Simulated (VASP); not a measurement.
Input for VASP

**INCAR**
```
SYSTEM = FeAl
PREC = Accurate
ENCUT = 400
EDIFF = 1E-6
NELM = 100
ALGO = Normal
LREAL = .FALSE.
LASPH = .TRUE.
ISMEAR = 1
SIGMA = 0.1
GGA = PE
LMAXMIX = 4
LWAVE = .FALSE.
LCHARG = .FALSE.
ISIF = 2
IBRION = 2
NSW = 40
EDIFFG = -0.01
```

KPOINTS:
```
Automatic mesh
0
Gamma
9 9 9
0 0 0
```

File POSCAR:
```
FeAl
1
    2.9100000000     0.0000000000     0.0000000000
    0.0000000000     2.9100000000     0.0000000000
    0.0000000000     0.0000000000     2.9100000000
Al Fe
1 1
Selective dynamics
Direct
  0.5412371134   0.5171821306   0.5000000000 F F F
  0.0000000000   0.0000000000   0.0000000000 F F F
```

POTCAR, in this order: Al Fe (PBE.64 set). Program: vasp_std.

The resulting files:

### standard output
```
 POSCAR found type information on POSCAR AlFe
 POSCAR found :  2 types and       2 ions
 Reading from existing POTCAR
 Reading from existing POTCAR
 LDA part: xc-table for (Slater+PW92), standard interpolation
 POSCAR, INCAR and KPOINTS ok, starting setup
 WAVECAR not read
 entering main loop
       N       E                     dE             d eps       ncg     rms          rms(c)
DAV:   1     0.255204186093E+02    0.25520E+02   -0.42603E+03  3754   0.991E+02
DAV:   2    -0.134743492111E+02   -0.38995E+02   -0.37410E+02  3700   0.166E+02
DAV:   3    -0.144597970142E+02   -0.98545E+00   -0.96949E+00  4434   0.349E+01
DAV:   4    -0.144782236197E+02   -0.18427E-01   -0.18417E-01  4772   0.440E+00
DAV:   5    -0.144785883662E+02   -0.36475E-03   -0.36473E-03  4547   0.511E-01    0.135E+01
DAV:   6    -0.168091733189E+02   -0.23306E+01   -0.78145E+01  4157   0.135E+02    0.191E+01
DAV:   7    -0.125839477066E+02    0.42252E+01   -0.39366E+01  4161   0.848E+01    0.249E+00
DAV:   8    -0.125580866957E+02    0.25861E-01   -0.21479E-01  3896   0.548E+00    0.149E+00
DAV:   9    -0.125433474061E+02    0.14739E-01   -0.59402E-02  4340   0.378E+00    0.381E-01
DAV:  10    -0.125429130836E+02    0.43432E-03   -0.10854E-03  4812   0.425E-01    0.169E-01
DAV:  11    -0.125428742128E+02    0.38871E-04   -0.68855E-05  4100   0.815E-02    0.326E-02
DAV:  12    -0.125428734039E+02    0.80890E-06   -0.43705E-06  4178   0.267E-02
   1 F= -.12542873E+02 E0= -.12542978E+02  d E =-.125429E+02
 curvature:   0.00 expect dE= 0.000E+00 dE for cont linesearch  0.000E+00
 trial: gam= 0.00000 g(F)=  0.000E+00 g(S)=  0.000E+00 ort = 0.000E+00 (trialstep = 0.100E+01)
 search vector abs. value=  0.100E-09
 reached required accuracy - stopping structural energy minimisation
```

File OUTCAR:
```
------------------------ aborting loop because EDIFF is reached ----------------------------------------
  FORCE on cell =-STRESS in cart. coord.  units (eV):
  Direction    XX          YY          ZZ          XY          YZ          ZX
  --------------------------------------------------------------------------------------
  Total       -1.0477910     -0.9395230     -0.9154594      0.1285413      0.0000000      0.0000000
  in kB      -68.1249600    -61.0856240    -59.5210655      8.3574592      0.0000000      0.0000000
  external PRESSURE =     -62.9105498 kB  Pullay stress =       0.0000000 kB
  volume of cell :       24.64
      direct lattice vectors                 reciprocal lattice vectors
     2.910000000  0.000000000  0.000000000     0.343642612  0.000000000  0.000000000
     0.000000000  2.910000000  0.000000000     0.000000000  0.343642612  0.000000000
     0.000000000  0.000000000  2.910000000     0.000000000  0.000000000  0.343642612
 POSITION                                       TOTAL-FORCE (eV/Angst)
 -----------------------------------------------------------------------------------
      1.57500      1.50500      1.45500        -0.850720     -0.366465      0.000000
      0.00000      0.00000      0.00000         0.850720      0.366465      0.000000
 -----------------------------------------------------------------------------------
    total drift:                                0.000461      0.000195      0.000000
  FREE ENERGIE OF THE ION-ELECTRON SYSTEM (eV)
  ---------------------------------------------------
  free  energy   TOTEN  =       -12.5428734039 eV

  energy  without entropy=      -12.5431878732  energy(sigma->0) =      -12.54297823

 reached required accuracy - stopping structural energy minimisation
```
(Selected blocks of OUTCAR.)

**Question.** The run ends quietly. Is anything wrong with it?

**Answer.** The cause: selective dynamics freezes every atom. The run ends without an error. Against the sound run, the energy per atom (σ→0) rises by 0.030 eV/atom; the pressure rises by 1.39 GPa; the largest force rises by 0.921 eV/Å. To mend it, correct POSCAR.
### POSCAR
```
FeAl
1
    2.9100000000     0.0000000000     0.0000000000
    0.0000000000     2.9100000000     0.0000000000
    0.0000000000     0.0000000000     2.9100000000
Al Fe
1 1
Direct
  0.5412371134   0.5171821306   0.5000000000
  0.0000000000   0.0000000000   0.0000000000
```
The mended run (PBE GGA, plane waves, VASP's PBE PAW potentials (set 64)) converges, and its OSZICAR ends with
```
   5 F= -.12602806E+02 E0= -.12602914E+02  d E =-.217431E-04
```

The compound is FeAl in the CsCl type structure. The cell was not relaxed at this level, atoms are displaced from their ideal sites. The run is not spin-polarised, so no magnetic state was tried. The electron count is odd and the run is not spin-polarised, which forces a metal.
